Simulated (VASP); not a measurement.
**GaSb: structure and properties in VASP**

Aim: relax GaSb, then compute properties on the relaxed cell. The steps: relaxing cell and atoms (optB86b-vdW), second relaxation, density, ELF and potential (optB86b-vdW), bands along the symmetry lines (optB86b-vdW), total and projected DOS (optB86b-vdW), vibrations at Γ (optB86b-vdW), independent-particle dielectric function (optB86b-vdW), volume scan with optB86b-vdW and fit for optB86b-vdW. The start is a computed cell from the Materials Project.

Program: VASP 6.6.1. Level of theory: optB86b-vdW; plane waves and PAW (Ga_d, Sb). Results are calculated unless marked as measured.

## (1) Set-up

Before any relaxation, the start is as follows. It takes space group F-43m (No. 216, cubic). Conventional cell: a = 6.137 Å, b = 6.137 Å, c = 6.137 Å, α = 90.00°, β = 90.00°, γ = 90.00°. Nearest to Ga lie 4 Sb at 2.66 Å. Sb has 4 Ga at 2.66 Å nearest. Farther neighbours are not listed.

As a file:

```cif
data_structure
_symmetry_space_group_name_H-M 'F-43m'
_symmetry_Int_Tables_number 216
_cell_length_a 6.1372
_cell_length_b 6.1372
_cell_length_c 6.1372
_cell_angle_alpha 90.000
_cell_angle_beta 90.000
_cell_angle_gamma 90.000
_cell_volume 231.16
loop_
_atom_site_label
_atom_site_type_symbol
_atom_site_symmetry_multiplicity
_atom_site_Wyckoff_symbol
_atom_site_fract_x
_atom_site_fract_y
_atom_site_fract_z
_atom_site_occupancy
Ga1 Ga 4 a 0.00000 0.00000 0.00000 1
Sb1 Sb 4 c 0.25000 0.25000 0.25000 1
```

## (2) Relaxing cell and atoms (optB86b-vdW)

The start need not lie at this functional's minimum. ISIF = 3 frees volume, shape and positions, and EDIFFG sets the threshold on forces and stress at which the search stops. optB86b-vdW pairs nonlocal correlation with a less repulsive exchange of B86b form. LUSE_VDW switches on a nonlocal correlation term for dispersion.

Contents of INCAR:

```
SYSTEM = GaSb
PREC = Accurate
ENCUT = 400
EDIFF = 1E-06
NELM = 100
ISMEAR = 0
SIGMA = 0.05
LREAL = .FALSE.
ALGO = Normal
GGA = MK
AGGAC = 0
LUSE_VDW = .TRUE.
PARAM1 = 0.1234
PARAM2 = 1
LASPH = .TRUE.
NBANDS = 15
LORBIT = 11
LWAVE = .FALSE.
LCHARG = .FALSE.
KPAR = 2
IBRION = 2
NSW = 60
ISIF = 3
EDIFFG = -0.01
```

Contents of POSCAR:

```
GaSb
1.0
    0.0000000000      3.0686043160      3.0686043160
    3.0686043160      0.0000000000      3.0686043160
    3.0686043160      3.0686043160      0.0000000000
Ga Sb
1 1
Direct
    0.0000000000      0.0000000000      0.0000000000
    0.7500000000      0.7500000000      0.7500000000
```

Contents of KPOINTS:

```
Automatic mesh
0
Gamma
6 6 6
0 0 0
```

The projector-augmented-wave data sets are Ga_d and Sb (PBE family, release 64).

On the command line:

```console
$ mpirun -np 2 vasp_std
```

The program printed:

```text
[banner, memory and clock lines left out]
running    2 mpi-ranks, on    1 nodes
 distrk:  each k-point on    1 cores,    2 groups
 distr:  one band on    1 cores,    1 groups

 POSCAR found type information on POSCAR GaSb
 POSCAR found :  2 types and       2 ions
|                                                                             |
|               ----> ADVICE to this user running VASP <----                  |
|                                                                             |
|     You have switched on vdW-DFT.                                           |
|     This routine was written and supplied by Jiri Klimes. We recommend      |
|     that you carefully read and cite the following publications:            |
|       J. Klimes, D.R. Bowler, A. Michelides                                 |
|          J. Phys.: Cond Matt. 22 022201 (2010)                              |
|       J. Klimes, D.R. Bowler, A. Michelides                                 |
|          Phys. Rev. B. 83, 195131 (2011)                                    |
|     and references therein.                                                 |
|                                                                             |

|                                                                             |
|               ----> ADVICE to this user running VASP <----                  |
|                                                                             |
|     You enforced a specific xc type in the INCAR file but a different       |
|     [... a line on the potential file left out ...]
|     I HOPE YOU KNOW WHAT YOU ARE DOING!                                     |
|                                                                             |

 LDA part: xc-table for (Slater+PW92), standard interpolation
 POSCAR, INCAR and KPOINTS ok, starting setup
 FFT: planning ... GRIDC
 FFT: planning ... GRID_SOFT
 FFT: planning ... GRID
 WAVECAR not read
 entering main loop
       N       E                     dE             d eps       ncg     rms          rms(c)
DAV:   1     0.789050292498E+02    0.78905E+02   -0.77452E+03   480   0.129E+03
DAV:   2     0.318004413763E+01   -0.75725E+02   -0.73218E+02   550   0.261E+02
DAV:   3    -0.205704886650E+01   -0.52371E+01   -0.52259E+01   557   0.623E+01
DAV:   4    -0.214121638676E+01   -0.84168E-01   -0.84146E-01   606   0.902E+00
DAV:   5    -0.214353729053E+01   -0.23209E-02   -0.23208E-02   643   0.130E+00    0.297E+00
DAV:   6    -0.209349341305E+01    0.50044E-01   -0.64107E-02   668   0.395E+00    0.178E+00
DAV:   7    -0.207694780465E+01    0.16546E-01   -0.46032E-02   564   0.175E+00    0.309E-01
DAV:   8    -0.207768808757E+01   -0.74028E-03   -0.43088E-03   596   0.786E-01    0.852E-02
DAV:   9    -0.207805947516E+01   -0.37139E-03   -0.54210E-04   557   0.204E-01    0.316E-02
DAV:  10    -0.207807771985E+01   -0.18245E-04   -0.25704E-05   614   0.365E-02    0.116E-02
DAV:  11    -0.207809482717E+01   -0.17107E-04   -0.20468E-05   543   0.337E-02    0.537E-03
DAV:  12    -0.207809524105E+01   -0.41388E-06   -0.75626E-07   502   0.866E-03
   1 F= -.20780952E+01 E0= -.20779166E+01  d E =-.207810E+01
 curvature:   0.00 expect dE= 0.000E+00 dE for cont linesearch  0.000E+00
 trial: gam= 0.00000 g(F)=  0.234E-44 g(S)=  0.359E-02 ort = 0.000E+00 (trialstep = 0.100E+01)
 search vector abs. value=  0.359E-02
 bond charge predicted
       N       E                     dE             d eps       ncg     rms          rms(c)
DAV:   1    -0.211916559702E+01   -0.41071E-01   -0.51942E-01   613   0.119E+01    0.113E+00
DAV:   2    -0.208804506320E+01    0.31121E-01   -0.54455E-02   592   0.410E+00    0.526E-01
DAV:   3    -0.208017581914E+01    0.78692E-02   -0.93949E-03   606   0.153E+00    0.112E-01
DAV:   4    -0.207938086004E+01    0.79496E-03   -0.92536E-04   586   0.410E-01    0.393E-02
DAV:   5    -0.207930607332E+01    0.74787E-04   -0.59631E-05   599   0.904E-02    0.112E-02
DAV:   6    -0.207930360386E+01    0.24695E-05   -0.12068E-05   592   0.574E-02    0.429E-03
DAV:   7    -0.207930397338E+01   -0.36952E-06   -0.70038E-07   380   0.897E-03
   2 F= -.20793040E+01 E0= -.20791254E+01  d E =-.120873E-02
 trial-energy change:   -0.001209  1 .order   -0.001303   -0.003586    0.000980
 step:   0.7629(harm=  0.7854)  dis= 0.00000  next Energy=    -2.079421 (dE=-0.133E-02)
 bond charge predicted
       N       E                     dE             d eps       ncg     rms          rms(c)
DAV:   1    -0.208168524094E+01   -0.23816E-02   -0.28759E-02   613   0.272E+00    0.271E-01
DAV:   2    -0.207992204883E+01    0.17632E-02   -0.32164E-03   592   0.103E+00    0.124E-01
DAV:   3    -0.207948919815E+01    0.43285E-03   -0.47766E-04   606   0.342E-01    0.283E-02
DAV:   4    -0.207944420821E+01    0.44990E-04   -0.49235E-05   558   0.899E-02    0.958E-03
DAV:   5    -0.207944022991E+01    0.39783E-05   -0.34158E-06   536   0.223E-02    0.242E-03
DAV:   6    -0.207944017841E+01    0.51501E-07   -0.46772E-07   261   0.113E-02
   3 F= -.20794402E+01 E0= -.20792616E+01  d E =-.134494E-02
 curvature:  -0.39 expect dE=-0.134E-05 dE for cont linesearch -0.134E-05
 trial: gam= 0.00000 g(F)=  0.882E-45 g(S)=  0.346E-05 ort =-0.111E-03 (trialstep = 0.953E+00)
 search vector abs. value=  0.346E-05
 reached required accuracy - stopping structural energy minimisation
```

Run time: 73 s. Hardware: 2 MPI ranks of AMD EPYC 7R43, shared host; peak memory 0.58 GiB.

The logs omit lines about the potential files and the build; timing stands in the text.

Parts of OUTCAR (step 2):

```text
ion  position               nearest neighbor table
   1  0.000  0.000  0.000-   2 2.66   2 2.66   2 2.66   2 2.66
   2  0.750  0.750  0.750-   1 2.66   1 2.66   1 2.66   1 2.66

  LATTYP: Found a face centered cubic cell.
 ALAT       =     6.1372086320

 Subroutine GETGRP returns: Found 24 space group operations
 (whereof 24 operations were pure point group operations)

The static configuration has the point symmetry T_d .

 Found     16 irreducible k-points:

   k-points           NKPTS =     16   k-points in BZ     NKDIM =     16   number of bands    NBANDS=     15

   dimension x,y,z NGX =    28 NGY =   28 NGZ =   28
   dimension x,y,z NGXF=    56 NGYF=   56 NGZF=   56

   ENCUT  =  400.0 eV  29.40 Ry    5.42 a.u.   7.08  7.08  7.08*2*pi/ulx,y,z

   NELECT =      18.0000    total number of electrons

 k-points in reciprocal lattice and weights: Automatic mesh
   0.00000000  0.00000000  0.00000000       0.005
   0.16666667  0.00000000  0.00000000       0.037
   0.33333333  0.00000000  0.00000000       0.037
   0.50000000  0.00000000  0.00000000       0.019
   0.16666667  0.16666667  0.00000000       0.028
   0.33333333  0.16666667  0.00000000       0.111
   0.50000000  0.16666667  0.00000000       0.111
  -0.33333333  0.16666667  0.00000000       0.111
  -0.16666667  0.16666667  0.00000000       0.056
[...]
-0.33333333  0.33333333  0.16666667       0.111
  -0.33333333  0.50000000  0.16666667       0.056

 average (electrostatic) potential at core
       1 -65.8123       2 -87.8797

 E-fermi :   4.5867

 k-point     1 :       0.0000    0.0000    0.0000
  band No.  band energies     occupation
    ...
      6      -6.7798      2.00000
      7       4.3672      2.00000
      8       4.5715      1.33335
      9       4.5715      1.33335
     10       4.5715      1.33329
     11       7.3258      0.00000
     12       7.3258      0.00000
     13       7.3258      0.00000
     14      10.3254      0.00000
     15      13.1395      0.00000

 k-point     2 :       0.1667    0.0000    0.0000
  band No.  band energies     occupation
    ...
      5     -10.4434      2.00000
      6      -6.5059      2.00000
      7       1.8348      2.00000
      8       4.1810      2.00000
      9       4.1810      2.00000
     10       5.4619      0.00000
     11       7.8527      0.00000
     12       7.8527      0.00000
     13       8.4308      0.00000
     14      11.5431      0.00000
    ...

 k-point     3 :       0.3333    0.0000    0.0000
  band No.  band energies     occupation
    ...
      5     -10.4434      2.00000
      6      -5.7784      2.00000
      7      -0.5649      2.00000
      8       3.6515      2.00000
      9       3.6515      2.00000
     10       5.0640      0.00000
     11       8.3022      0.00000
     12       8.3022      0.00000
     13      10.8823      0.00000
     14      11.5594      0.00000
    ...

Total vdW correction in eV:      4.1090179

  Total       -0.0069118     -0.0069118     -0.0069118      0.0000000      0.0000000     -0.0000000
  in kB       -0.1892889     -0.1892889     -0.1892889      0.0000000      0.0000000     -0.0000000
  external PRESSURE =      -0.1892889 kB  Pullay stress =       0.0000000 kB

  energy-cutoff  :      400.00
  volume of cell :       58.50
      direct lattice vectors                 reciprocal lattice vectors
     0.000000000  3.081176159  3.081176159    -0.162275694  0.162275694  0.162275694
     3.081176159  0.000000000  3.081176159     0.162275694 -0.162275694  0.162275694
     3.081176159  3.081176159 -0.000000000     0.162275694  0.162275694 -0.162275694

 POSITION                                       TOTAL-FORCE (eV/Angst)
 -----------------------------------------------------------------------------------
      0.00000      0.00000      0.00000         0.000000     -0.000000      0.000000
      4.62176      4.62176      4.62176        -0.000000      0.000000     -0.000000
 -----------------------------------------------------------------------------------
    total drift:                               -0.000003     -0.000003     -0.000003

  FREE ENERGIE OF THE ION-ELECTRON SYSTEM (eV)
  ---------------------------------------------------
  free  energy   TOTEN  =        -2.0794401784 eV

  energy  without entropy=       -2.0790830897  energy(sigma->0) =       -2.07926163

Total vdW correction in eV:      4.1090284

 reached required accuracy - stopping structural energy minimisation

 total charge
# of ion       s       p       d       tot
------------------------------------------
    1        0.914   0.748   9.961  11.623
    2        1.134   1.329   0.026   2.489
--------------------------------------------------
tot          2.048   2.077   9.987  14.111

[... 3 further parts left out ...]
```

The k-mesh is coarse for a metal. The PAW data sets were made with PBE, which is usual practice but a small mismatch for other functionals. The electron count would fill whole bands, but the bands touch or overlap. That can be a semimetal, a small gap that the functional closes or, with several bands partly filled, an ordinary metal. The run keeps the 24 symmetry operations of its start, so it cannot find a distortion of lower symmetry.

Step by step:

```
step  energy less that of the first step (eV)  largest force (eV/Å)  pressure (GPa)  volume (Å³)
   1                                   0.0000                0.0000            0.62        57.79
   2                                  -0.0012                0.0000           -0.17        58.73
   3                                  -0.0013                0.0000           -0.02        58.50
```

```csv
"conventional cell, symmetrised",before,after,change
a (Å),6.137,6.162,+0.4 %
b (Å),6.137,6.162,+0.4 %
c (Å),6.137,6.162,+0.4 %
volume (Å³/atom),28.89,29.25,+1.2 %
```

Final coordinates:

```
Ga Sb
1.0
     0.00000    3.08118    3.08118
     3.08118    0.00000    3.08118
     3.08118    3.08118    0.00000
Ga Sb
1 1
Direct
  0.00000 0.00000 0.00000
  0.75000 0.75000 0.75000
```

This step gave:

- electrons: 18
- bands: 15
- irreducible k-points: 16
- symmetry operations: 24
- free energy (TOTEN): -2.079 eV
- energy at zero smearing: -2.079 eV
- Fermi energy: 4.587 eV
- pressure: -0.01893 GPa
- metallic, judged on the points sampled: yes
- SCF cycles over all ionic steps: 25

It ends with forces that vanish by symmetry and a pressure of -0.02 GPa.

## (3) Second relaxation

A relaxation keeps the plane waves of the cell it began with, so it is repeated from the new cell, on a basis made for it.

INCAR is that of step 2.

Contents of POSCAR:

```
GaSb
1.0
    0.0000000000      3.0811761586      3.0811761586
    3.0811761586      0.0000000000      3.0811761586
    3.0811761586      3.0811761586      0.0000000000
Ga Sb
1 1
Direct
    0.0000000000      0.0000000000      0.0000000000
    0.7500000000      0.7500000000      0.7500000000
```

KPOINTS is that of step 2.

On the command line:

```console
$ mpirun -np 2 vasp_std
```

The program printed:

```text
[banner, memory and clock lines left out]
running    2 mpi-ranks, on    1 nodes
 distrk:  each k-point on    1 cores,    2 groups
 distr:  one band on    1 cores,    1 groups

 POSCAR found type information on POSCAR GaSb
 POSCAR found :  2 types and       2 ions
 [... a notice as in an earlier step ...]

 [... a notice as in an earlier step ...]

 LDA part: xc-table for (Slater+PW92), standard interpolation
 POSCAR, INCAR and KPOINTS ok, starting setup
 FFT: planning ... GRIDC
 FFT: planning ... GRID_SOFT
 FFT: planning ... GRID
 WAVECAR not read
 entering main loop
       N       E                     dE             d eps       ncg     rms          rms(c)
DAV:   1     0.799071407904E+02    0.79907E+02   -0.76597E+03   480   0.131E+03
DAV:   2     0.359313474808E+01   -0.76314E+02   -0.73464E+02   571   0.267E+02
DAV:   3    -0.204399670331E+01   -0.56371E+01   -0.56262E+01   536   0.638E+01
DAV:   4    -0.214068961879E+01   -0.96693E-01   -0.96678E-01   635   0.953E+00
DAV:   5    -0.214308781624E+01   -0.23982E-02   -0.23981E-02   603   0.129E+00    0.293E+00
DAV:   6    -0.209470894639E+01    0.48379E-01   -0.63363E-02   669   0.391E+00    0.175E+00
DAV:   7    -0.207893750272E+01    0.15771E-01   -0.44518E-02   578   0.172E+00    0.308E-01
DAV:   8    -0.207967864498E+01   -0.74114E-03   -0.42340E-03   582   0.765E-01    0.836E-02
DAV:   9    -0.208005234280E+01   -0.37370E-03   -0.54857E-04   571   0.196E-01    0.311E-02
DAV:  10    -0.208006922597E+01   -0.16883E-04   -0.25829E-05   586   0.353E-02    0.111E-02
DAV:  11    -0.208008626815E+01   -0.17042E-04   -0.20661E-05   550   0.345E-02    0.512E-03
DAV:  12    -0.208008672609E+01   -0.45794E-06   -0.76156E-07   517   0.841E-03
   1 F= -.20800867E+01 E0= -.20799082E+01  d E =-.208009E+01
 curvature:   0.00 expect dE= 0.000E+00 dE for cont linesearch  0.000E+00
 trial: gam= 0.00000 g(F)=  0.113E-44 g(S)=  0.736E-07 ort = 0.000E+00 (trialstep = 0.100E+01)
 search vector abs. value=  0.737E-07
 reached required accuracy - stopping structural energy minimisation
```

Run time: 29 s. Hardware: 2 MPI ranks; peak memory 0.58 GiB.

OUTCAR, selected parts (step 3):

```text
  LATTYP: Found a face centered cubic cell.
 ALAT       =     6.1623523172

The static configuration has the point symmetry T_d .

 Found     16 irreducible k-points:

   ENCUT  =  400.0 eV  29.40 Ry    5.42 a.u.   7.11  7.11  7.11*2*pi/ulx,y,z

   NELECT =      18.0000    total number of electrons

 E-fermi :   4.5866

 k-point     1 :       0.0000    0.0000    0.0000
  band No.  band energies     occupation
    ...
      6      -6.7798      2.00000
      7       4.3671      2.00000
      8       4.5714      1.33335
      9       4.5714      1.33335
     10       4.5714      1.33329
     11       7.3258      0.00000
     12       7.3258      0.00000
     13       7.3258      0.00000
     14      10.3249      0.00000
     15      13.1395      0.00000

 k-point     2 :       0.1667    0.0000    0.0000
  band No.  band energies     occupation
    ...
      5     -10.4438      2.00000
      6      -6.5059      2.00000
      7       1.8348      2.00000
      8       4.1809      2.00000
      9       4.1809      2.00000
     10       5.4618      0.00000
     11       7.8527      0.00000
     12       7.8527      0.00000
     13       8.4306      0.00000
     14      11.5427      0.00000
    ...

Total vdW correction in eV:      4.1090215

  Total       -0.0010084     -0.0010084     -0.0010084     -0.0000000      0.0000000     -0.0000000
  in kB       -0.0276159     -0.0276159     -0.0276159     -0.0000000      0.0000000     -0.0000000
  external PRESSURE =      -0.0276159 kB  Pullay stress =       0.0000000 kB

  energy-cutoff  :      400.00
  volume of cell :       58.50
      direct lattice vectors                 reciprocal lattice vectors
     0.000000000  3.081176159  3.081176159    -0.162275694  0.162275694  0.162275694
     3.081176159  0.000000000  3.081176159     0.162275694 -0.162275694  0.162275694
     3.081176159  3.081176159  0.000000000     0.162275694  0.162275694 -0.162275694

 POSITION                                       TOTAL-FORCE (eV/Angst)
 -----------------------------------------------------------------------------------
      0.00000      0.00000      0.00000        -0.000000     -0.000000     -0.000000
      4.62176      4.62176      4.62176         0.000000      0.000000      0.000000
 -----------------------------------------------------------------------------------
    total drift:                               -0.000003     -0.000003     -0.000003

  FREE ENERGIE OF THE ION-ELECTRON SYSTEM (eV)
  ---------------------------------------------------
  free  energy   TOTEN  =        -2.0800867261 eV

  energy  without entropy=       -2.0797296374  energy(sigma->0) =       -2.07990818

Total vdW correction in eV:      4.1090203

[... 6 parts as in an earlier step ...]

[... 6 further parts left out ...]
```

Little changed from the start: no atom moved by 0.005 Å and no cell edge by 0.1 %.

This step gave:

* free energy (TOTEN): -2.080 eV
* energy at zero smearing: -2.080 eV
* pressure: -0.002762 GPa
* SCF cycles over all ionic steps: 12

It ends with forces that vanish by symmetry and a pressure of 0.00 GPa. The volume moved by under 0.01 %: the run met its threshold at the first step.

(Continued in part 2 of 5.)

[Lines on the potential files, build, host, timing and source positions are cut from VASP's logs without a mark.]

[Logs are printed without paths, hosts, clocks, repeated set-up lines and the standing remarks that a program may print on its own settings, such as how far it seeks lower states.]

[Hosts, paths, dates, database ids (printed as entryN), source tags and the programs' standing remarks are cut or masked in the printed files.]

[A measured line is paired with the nearest computed mode of its activity, which favours agreement.]

[In band tables of VASP the shares of atoms and orbitals are scaled to a sum of 1 inside the atoms' spheres.]
